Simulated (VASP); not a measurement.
All values below come from PBE GGA, VASP's PBE PAW potentials (set 64) (plane waves; VASP).

Input for VASP

### KPOINTS
```
Regular mesh
0
gamma
7 7 4
0 0 0
```

INCAR:
```
ALGO = Normal
AMIX = 0.2
BMIX = 3.0
EDIFF = 1E-6
ENCUT = 400
GGA = PE
IMIX = 1
ISIF = 2
ISMEAR = 1
LASPH = .True.
LCHARG = .False.
LMAXMIX = 4
LREAL = .False.
LWAVE = .False.
NELM = 100
PREC = Accurate
SIGMA = 0.1
SYSTEM = Sr(ZnSb)2
```

File POSCAR:
```
Sr(ZnSb)2
15.47980
  0.2915321903   0.0000000000   0.0000000000
 -0.1457660952   0.2524742568   0.0000000000
  0.0000000000   0.0000000000   0.5000000000
Sr Zn Sb
1 2 2
Cart
  0.0000000000   0.0000000000   0.0000000000
  0.1457662409   0.0841580014   0.1830750000
 -0.0000001458   0.1683162553   0.3169250000
 -0.0000001458   0.1683162553   0.1360150000
  0.1457662409   0.0841580014   0.3639850000
```

POTCAR, in this order: Sr_sv Zn Sb (PBE.64 set). Program: vasp_std.

The run wrote:

### OSZICAR
```
...
DAV:   6    -0.149716689642E+02    0.22210E+00   -0.24802E-01  1822   0.862E+00    0.138E+01
DAV:   7    -0.148593736581E+02    0.11230E+00   -0.12855E-01  1800   0.448E+00    0.106E+01
DAV:   8    -0.147896332720E+02    0.69740E-01   -0.50814E-02  1896   0.240E+00    0.835E+00
DAV:   9    -0.147382772413E+02    0.51356E-01   -0.20352E-02  1916   0.145E+00    0.662E+00
DAV:  10    -0.146977541680E+02    0.40523E-01   -0.13287E-02  2008   0.991E-01    0.526E+00
DAV:  11    -0.146650672811E+02    0.32687E-01   -0.88031E-03  1850   0.730E-01    0.421E+00
DAV:  12    -0.146385227412E+02    0.26545E-01   -0.67951E-03  1848   0.565E-01    0.339E+00
DAV:  13    -0.146169515272E+02    0.21571E-01   -0.49804E-03  1918   0.460E-01    0.274E+00
DAV:  14    -0.145994160728E+02    0.17535E-01   -0.39925E-03  1964   0.390E-01    0.223E+00
DAV:  15    -0.145851951295E+02    0.14221E-01   -0.31607E-03  1880   0.340E-01    0.183E+00
DAV:  16    -0.145736952177E+02    0.11500E-01   -0.26236E-03  2028   0.302E-01    0.151E+00
DAV:  17    -0.145644208229E+02    0.92744E-02   -0.20948E-03  1966   0.269E-01    0.126E+00
DAV:  18    -0.145569610842E+02    0.74597E-02   -0.17492E-03  2000   0.242E-01    0.105E+00
DAV:  19    -0.145509775369E+02    0.59835E-02   -0.14263E-03  1960   0.218E-01    0.888E-01
DAV:  20    -0.145461870396E+02    0.47905E-02   -0.11860E-03  2004   0.197E-01    0.756E-01
DAV:  21    -0.145423564946E+02    0.38305E-02   -0.96411E-04  1952   0.177E-01    0.649E-01
DAV:  22    -0.145392946700E+02    0.30618E-02   -0.80422E-04  1964   0.160E-01    0.562E-01
DAV:  23    -0.145368471688E+02    0.24475E-02   -0.65306E-04  1970   0.144E-01    0.491E-01
DAV:  24    -0.145348886332E+02    0.19585E-02   -0.53948E-04  1950   0.130E-01    0.431E-01
DAV:  25    -0.145333198888E+02    0.15687E-02   -0.44242E-04  1944   0.116E-01    0.382E-01
DAV:  26    -0.145320614716E+02    0.12584E-02   -0.37173E-04  1952   0.105E-01    0.341E-01
DAV:  27    -0.145310503378E+02    0.10111E-02   -0.29802E-04  1916   0.938E-02    0.305E-01
DAV:  28    -0.145302367469E+02    0.81359E-03   -0.24704E-04  1954   0.843E-02    0.275E-01
DAV:  29    -0.145295811281E+02    0.65562E-03   -0.20119E-04  1916   0.757E-02    0.249E-01
DAV:  30    -0.145290521674E+02    0.52896E-03   -0.16802E-04  1890   0.680E-02    0.226E-01
DAV:  31    -0.145286252254E+02    0.42694E-03   -0.13840E-04  1874   0.612E-02    0.206E-01
DAV:  32    -0.145282806504E+02    0.34458E-03   -0.11617E-04  1906   0.549E-02    0.188E-01
DAV:  33    -0.145280026967E+02    0.27795E-03   -0.95034E-05  1796   0.496E-02    0.173E-01
DAV:  34    -0.145277787724E+02    0.22392E-03   -0.81904E-05  1768   0.448E-02    0.159E-01
DAV:  35    -0.145275990033E+02    0.17977E-03   -0.68138E-05  1664   0.404E-02    0.146E-01
DAV:  36    -0.145274552384E+02    0.14376E-03   -0.57935E-05  1692   0.365E-02    0.135E-01
DAV:  37    -0.145273409049E+02    0.11433E-03   -0.48394E-05  1616   0.330E-02    0.125E-01
DAV:  38    -0.145272506126E+02    0.90292E-04   -0.41807E-05  1660   0.300E-02    0.116E-01
DAV:  39    -0.145271800302E+02    0.70582E-04   -0.35266E-05  1618   0.272E-02    0.108E-01
DAV:  40    -0.145271255543E+02    0.54476E-04   -0.30628E-05  1658   0.248E-02    0.101E-01
DAV:  41    -0.145270842743E+02    0.41280E-04   -0.26152E-05  1608   0.226E-02    0.946E-02
DAV:  42    -0.145270537571E+02    0.30517E-04   -0.22873E-05  1644   0.207E-02    0.887E-02
DAV:  43    -0.145270320173E+02    0.21740E-04   -0.19647E-05  1570   0.189E-02    0.833E-02
DAV:  44    -0.145270173928E+02    0.14624E-04   -0.17388E-05  1574   0.174E-02    0.784E-02
DAV:  45    -0.145270085423E+02    0.88505E-05   -0.15011E-05  1496   0.160E-02    0.739E-02
DAV:  46    -0.145270043143E+02    0.42280E-05   -0.13317E-05  1508   0.149E-02    0.697E-02
DAV:  47    -0.145270037892E+02    0.52509E-06   -0.11660E-05  1458   0.138E-02    0.659E-02
DAV:  48    -0.145270061856E+02   -0.23964E-05   -0.10360E-05  1468   0.128E-02    0.624E-02
DAV:  49    -0.145270108671E+02   -0.46815E-05   -0.91165E-06  1408   0.119E-02    0.591E-02
DAV:  50    -0.145270173038E+02   -0.64367E-05   -0.81652E-06  1448   0.111E-02    0.561E-02
DAV:  51    -0.145270250625E+02   -0.77587E-05   -0.72054E-06  1384   0.104E-02    0.533E-02
DAV:  52    -0.145270337776E+02   -0.87150E-05   -0.64896E-06  1362   0.973E-03    0.506E-02
DAV:  53    -0.145270431627E+02   -0.93851E-05   -0.57588E-06  1296   0.913E-03    0.481E-02
DAV:  54    -0.145270529757E+02   -0.98130E-05   -0.52021E-06  1282   0.858E-03    0.458E-02
DAV:  55    -0.145270630252E+02   -0.10050E-04   -0.46346E-06  1240   0.810E-03    0.436E-02
DAV:  56    -0.145270731533E+02   -0.10128E-04   -0.41995E-06  1200   0.764E-03    0.415E-02
DAV:  57    -0.145270832374E+02   -0.10084E-04   -0.37513E-06  1164   0.723E-03    0.395E-02
DAV:  58    -0.145270931785E+02   -0.99411E-05   -0.34260E-06  1170   0.684E-03    0.377E-02
DAV:  59    -0.145271029007E+02   -0.97222E-05   -0.30586E-06  1150   0.648E-03    0.359E-02
DAV:  60    -0.145271123429E+02   -0.94422E-05   -0.27985E-06  1152   0.615E-03    0.343E-02
DAV:  61    -0.145271214636E+02   -0.91207E-05   -0.25120E-06  1126   0.584E-03    0.327E-02
DAV:  62    -0.145271302290E+02   -0.87654E-05   -0.22977E-06  1118   0.555E-03    0.312E-02
DAV:  63    -0.145271386204E+02   -0.83915E-05   -0.20728E-06  1090   0.528E-03    0.298E-02
DAV:  64    -0.145271466238E+02   -0.80034E-05   -0.19007E-06  1102   0.502E-03    0.284E-02
DAV:  65    -0.145271542340E+02   -0.76102E-05   -0.17137E-06  1096   0.478E-03    0.271E-02
DAV:  66    -0.145271614476E+02   -0.72135E-05   -0.15627E-06  1068   0.455E-03    0.259E-02
DAV:  67    -0.145271682693E+02   -0.68217E-05   -0.14225E-06  1090   0.433E-03    0.247E-02
DAV:  68    -0.145271747057E+02   -0.64364E-05   -0.12964E-06  1076   0.413E-03    0.236E-02
DAV:  69    -0.145271807651E+02   -0.60594E-05   -0.11717E-06  1054   0.393E-03    0.226E-02
DAV:  70    -0.145271864575E+02   -0.56925E-05   -0.10912E-06  1040   0.376E-03    0.216E-02
DAV:  71    -0.145271917989E+02   -0.53414E-05   -0.98254E-07  1022   0.359E-03    0.206E-02
DAV:  72    -0.145271968010E+02   -0.50021E-05   -0.91857E-07  1020   0.343E-03    0.197E-02
DAV:  73    -0.145272014802E+02   -0.46792E-05   -0.84741E-07  1004   0.329E-03    0.189E-02
DAV:  74    -0.145272058517E+02   -0.43715E-05   -0.76824E-07   998   0.314E-03    0.180E-02
DAV:  75    -0.145272099301E+02   -0.40783E-05   -0.72446E-07   992   0.300E-03    0.172E-02
DAV:  76    -0.145272137314E+02   -0.38013E-05   -0.64788E-07   970   0.288E-03    0.165E-02
DAV:  77    -0.145272172699E+02   -0.35386E-05   -0.61223E-07   958   0.276E-03    0.158E-02
DAV:  78    -0.145272205628E+02   -0.32928E-05   -0.54511E-07   928   0.265E-03    0.151E-02
DAV:  79    -0.145272236223E+02   -0.30596E-05   -0.53625E-07   950   0.253E-03    0.144E-02
DAV:  80    -0.145272264651E+02   -0.28427E-05   -0.44658E-07   864   0.243E-03    0.138E-02
DAV:  81    -0.145272291016E+02   -0.26366E-05   -0.44960E-07   888   0.232E-03    0.132E-02
DAV:  82    -0.145272315480E+02   -0.24464E-05   -0.39168E-07   830   0.225E-03    0.126E-02
DAV:  83    -0.145272338136E+02   -0.22656E-05   -0.37936E-07   840   0.217E-03    0.121E-02
DAV:  84    -0.145272359136E+02   -0.21000E-05   -0.33850E-07   796   0.208E-03    0.115E-02
DAV:  85    -0.145272378573E+02   -0.19436E-05   -0.31625E-07   794   0.201E-03    0.110E-02
DAV:  86    -0.145272396569E+02   -0.17997E-05   -0.28871E-07   796   0.194E-03    0.106E-02
DAV:  87    -0.145272413205E+02   -0.16636E-05   -0.27059E-07   790   0.188E-03    0.101E-02
DAV:  88    -0.145272428579E+02   -0.15373E-05   -0.24841E-07   786   0.182E-03    0.969E-03
DAV:  89    -0.145272442785E+02   -0.14207E-05   -0.23247E-07   776   0.176E-03    0.927E-03
DAV:  90    -0.145272455901E+02   -0.13116E-05   -0.21459E-07   784   0.170E-03    0.887E-03
DAV:  91    -0.145272468005E+02   -0.12105E-05   -0.19906E-07   782   0.164E-03    0.850E-03
DAV:  92    -0.145272479177E+02   -0.11171E-05   -0.18496E-07   760   0.159E-03    0.813E-03
DAV:  93    -0.145272489485E+02   -0.10308E-05   -0.17023E-07   752   0.153E-03    0.778E-03
DAV:  94    -0.145272498996E+02   -0.95114E-06   -0.15786E-07   780   0.148E-03
   1 F= -.14527250E+02 E0= -.14527389E+02  d E =0.417958E-03
```

**OUTCAR**
```
------------------------ aborting loop because EDIFF is reached ----------------------------------------
  FORCE on cell =-STRESS in cart. coord.  units (eV):
  Direction    XX          YY          ZZ          XY          YZ          ZX
  --------------------------------------------------------------------------------------
  Total        1.1333950      1.1333947      0.5542548      0.0000000      0.0000000      0.0000000
  in kB       13.3021613     13.3021586      6.5050464      0.0000000      0.0000000      0.0000000
  external PRESSURE =      11.0364554 kB  Pullay stress =       0.0000000 kB
  volume of cell :      136.51
      direct lattice vectors                 reciprocal lattice vectors
     4.512860000  0.000000000  0.000000000     0.221588970  0.127934465  0.000000000
    -2.256430000  3.908251000  0.000000000     0.000000000  0.255868930  0.000000000
     0.000000000  0.000000000  7.739900000     0.000000000  0.000000000  0.129200636
 POSITION                                       TOTAL-FORCE (eV/Angst)
 -----------------------------------------------------------------------------------
      0.00000      0.00000      0.00000         0.000000      0.000000      0.000000
      2.25643      1.30275      2.83396         0.000000      0.000000     -0.012603
     -0.00000      2.60550      4.90594        -0.000000      0.000000      0.012603
     -0.00000      2.60550      2.10548         0.000000      0.000000     -0.108904
      2.25643      1.30275      5.63442        -0.000000      0.000000      0.108904
 -----------------------------------------------------------------------------------
    total drift:                                0.000000      0.000000      0.000000
  FREE ENERGIE OF THE ION-ELECTRON SYSTEM (eV)
  ---------------------------------------------------
  free  energy   TOTEN  =       -14.5272498996 eV

  energy  without entropy=      -14.5276678579  energy(sigma->0) =      -14.52738922
```
(Selected blocks of OUTCAR.)

The structure comes from a computed database's SrZn2Sb2 entry (P-3m1); how it stands against other phases isn't given here. The cell was not relaxed at this level. The run is one of a series of settings (AMIX = 0.2, BMIX = 3.0, IMIX = 1 against the base run), some of them coarse on purpose.
